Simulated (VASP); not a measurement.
Method: PBE GGA with D4 dispersion, VASP's PBE PAW potentials (set 64) (plane waves; VASP 6.6.1).

The input files of a VASP run:

### KPOINTS
```
Automatic mesh
0
Gamma
  9 9 9
```

**POSCAR**
```
HgSe
1.0
  0.0000000000   3.0915330607   3.0915330607
  3.0915330607   0.0000000000   3.0915330607
  3.0915330607   3.0915330607   0.0000000000
Hg Se
1 1
direct
  0.0000000000   0.0000000000   0.0000000000
  0.2500000000   0.2500000000   0.2500000000
```

**INCAR**
```
SYSTEM = HgSe
PREC = Accurate
ENCUT = 520
EDIFF = 1E-6
NELM = 100
ALGO = Normal
LREAL = .FALSE.
LASPH = .TRUE.
ISMEAR = 1
SIGMA = 0.1
GGA = PE
IVDW = 13
LMAXMIX = 6
LWAVE = .FALSE.
LCHARG = .FALSE.
IBRION = 2
ISIF = 3
NSW = 60
EDIFFG = -0.01
```

POTCAR, in this order: Hg Se (PBE.64 set). Program: vasp_std.

Unless said otherwise, spin-orbit coupling is left out, though it shifts the bands of the heavy elements here.

**Question.** Estimate the energy per atom (σ→0), dispersion energy, band gap (on the k-mesh).

**Answer.** 
| Item | Result |
|---|---|
| energy per atom (σ→0) | -2.366 eV/atom |
| dispersion energy | -659 meV |
| band gap (on the k-mesh) | none (metal, semimetal or under 0.01 eV) |

### OSZICAR
```
...
DAV:   7    -0.407415824363E+01    0.92492E-02   -0.12744E-01   955   0.295E+00    0.263E+00
DAV:   8    -0.407344112953E+01    0.71711E-03   -0.15703E-02   965   0.181E+00    0.215E-01
DAV:   9    -0.407327273936E+01    0.16839E-03   -0.21964E-03  1050   0.741E-01    0.852E-02
DAV:  10    -0.407327306933E+01   -0.32997E-06   -0.20524E-04   955   0.212E-01    0.325E-02
DAV:  11    -0.407328974374E+01   -0.16674E-04   -0.54029E-05   940   0.852E-02    0.138E-02
DAV:  12    -0.407328755313E+01    0.21906E-05   -0.12643E-05  1005   0.553E-02    0.527E-03
DAV:  13    -0.407328785601E+01   -0.30288E-06   -0.16762E-06   837   0.863E-03
   1 F= -.47320009E+01 E0= -.47320966E+01  d E =-.473200E+01
```

The compound is HgSe in the zinc blende structure. It was relaxed first, which changed the volume by +5 %. The start is the result of an earlier pass.
